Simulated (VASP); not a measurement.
The system is HfTaN3.

```xyz
10
Lattice="1.5066 -4.9954 0.0026 1.5760 5.0168 0.0530 0.1362 0.0380 7.4866" Properties=species:S:1:pos:R:3 pbc="T T T"
Hf    1.6977    2.4388    5.6372
Hf    1.5830   -2.4933    1.9382
Ta    0.0852    0.0004    3.7107
Ta    0.0585    0.0141    0.0949
N     1.6312   -3.9716    5.6853
N     1.6433    4.1259    1.8758
N     1.5390   -1.3420    4.3033
N     1.7439   -1.3285    6.8788
N     1.4928    1.4324    0.5555
N     1.6593    1.3351    3.1681
```

The cell was built by a generator and needn't be a form met in nature.

```yaml
Program: VASP 6.6.1
Task: relaxation of cell and atoms
Functional: PBE
Potentials_or_basis: VASP PAW PBE potentials, release 64 (Hf_pv, Ta_pv, N)
Cutoff: 520 eV
k_mesh: 8 × 8 × 3
Occupations: gaussian, width 0.15 eV
Spin: no spin polarisation
```

At the start: pressure -7.1 GPa; volume 11.55 Å³/atom.

Problem. How do energy, volume and symmetry change on relaxing?

Solution. Over 44 steps the energy falls by 85.6 meV/atom and the volume is 11.21 Å³/atom (-2.9 %); space group C222_1 (No. 20, to 0.05 Å).

Step by step:
```csv
step,energy change (eV),largest force (eV/Å),pressure (GPa),volume (Å³)
1,0.0000,3.2605,-7.12,115.48
3,-0.6291,0.8233,3.09,110.88
5,-0.7369,0.6489,-2.51,112.71
7,-0.7916,0.4280,0.97,111.25
9,-0.8061,0.2236,-0.63,111.72
11,-0.8109,0.1353,0.52,111.27
13,-0.8134,0.1452,-0.31,111.56
15,-0.8158,0.1170,0.28,111.39
17,-0.8190,0.1203,-0.12,111.62
19,-0.8195,0.1279,-0.38,111.72
21,-0.8210,0.1430,0.13,111.60
23,-0.8232,0.1467,-0.12,111.68
25,-0.8245,0.2080,-0.34,111.76
27,-0.8285,0.2302,0.24,111.61
29,-0.8292,0.2379,0.55,111.53
31,-0.8375,0.2150,0.23,111.82
33,-0.8401,0.2207,0.13,112.01
35,-0.8403,0.2140,0.07,112.07
37,-0.8468,0.1964,-0.38,112.36
39,-0.8525,0.1525,0.58,111.83
41,-0.8543,0.0798,-0.18,112.09
43,-0.8553,0.0382,0.07,112.05
44,-0.8556,0.0272,-0.04,112.09
```

Final structure:
```
Hf Ta N
1.0
     1.52874   -4.95444    0.00153
     1.53008    4.95464   -0.00126
     0.00003   -0.00254    7.39638
Hf Ta N
2 2 6
Direct
  0.26430 0.74682 0.74898
  0.74731 0.26297 0.24955
  0.93943 0.93834 0.49900
  0.07647 0.07564 0.99902
  0.91447 0.09717 0.74919
  0.09796 0.91342 0.24902
  0.64266 0.36276 0.56993
  0.65004 0.37077 0.92744
  0.37069 0.64876 0.07082
  0.36363 0.64097 0.42802
```

The PBE cell relaxation behind this (10 atoms in its input) took 38 min (wall time) on 4 MPI ranks of Intel Xeon Platinum 8488C (Sapphire Rapids). The command was `mpirun -np 4 vasp_std > vasp.out`. The host was shared, so the time is rough.
